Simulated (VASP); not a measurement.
Input of a VASP 6.6.1 run:

INCAR

```
PREC     = Accurate       # precision mode
ENCUT    = 520            # plane-wave cutoff, eV
EDIFF    = 1E-7           # SCF threshold, eV
ISMEAR   = 0              # smearing method
SIGMA    = 0.02           # smearing width, eV
LREAL    = False          # projectors in reciprocal space
LASPH    = True           # aspherical terms in the spheres
NELM     = 100            # most SCF steps
ALGO     = Fast           # electronic algorithm
ISIF     = 2              # what is computed and relaxed
LWAVE    = False          # write WAVECAR
LCHARG   = False          # write CHGCAR
LDIPOL   = True         
IDIPOL   = 3            
DIPOL    = 0.5 0.5 0.500
GGA      = PE             # functional
IVDW     = 12             # dispersion correction
NBANDS   = 15             # bands
```

The input KPOINTS:

```
Automatic mesh
0
Gamma
  9 9 1
```

File POSCAR:

```
MgBr2
1.0
    3.7240024052      0.0000000000      0.0000000000
   -1.8620012026      3.2250806867      0.0000000000
    0.0000000000      0.0000000000     32.0000000000
Mg Br
1 2
Direct
    0.0000000000      0.0000000000      0.5000000000
    0.3333333333      0.6666666667      0.5522291936
    0.3333333333      0.6666666667      0.4477708064
```

Potentials or basis: VASP PAW PBE potentials, release 64 (Mg, Br).

Launch:

```bash
$ cat potpaw_PBE.64/Mg/POTCAR potpaw_PBE.64/Br/POTCAR > POTCAR
$ mpirun -np 1 vasp_std > vasp.out
```

Problem. What does it give for the band gap on the k mesh?

Solution. 3.82 eV, direct.

Problem. What does it give for the largest force?

Solution. 0.014 eV/Å.

Problem. What does it give for the dispersion energy per atom?

Solution. -0.198 eV.

Forces in eV/Å, atoms in the order of the input:
```
Mg   0.000  0.000  0.000
Br   0.000  0.000 -0.014
Br   0.000  0.000  0.014
```

PBE gaps usually lie below the measured ones, often by a third to a half.

The PBE+D3(BJ) single point behind this (3 atoms in its input) needed 92 s on one MPI rank of Intel Xeon 6975P-C (Granite Rapids). The host was shared with other jobs, which can slow a run.
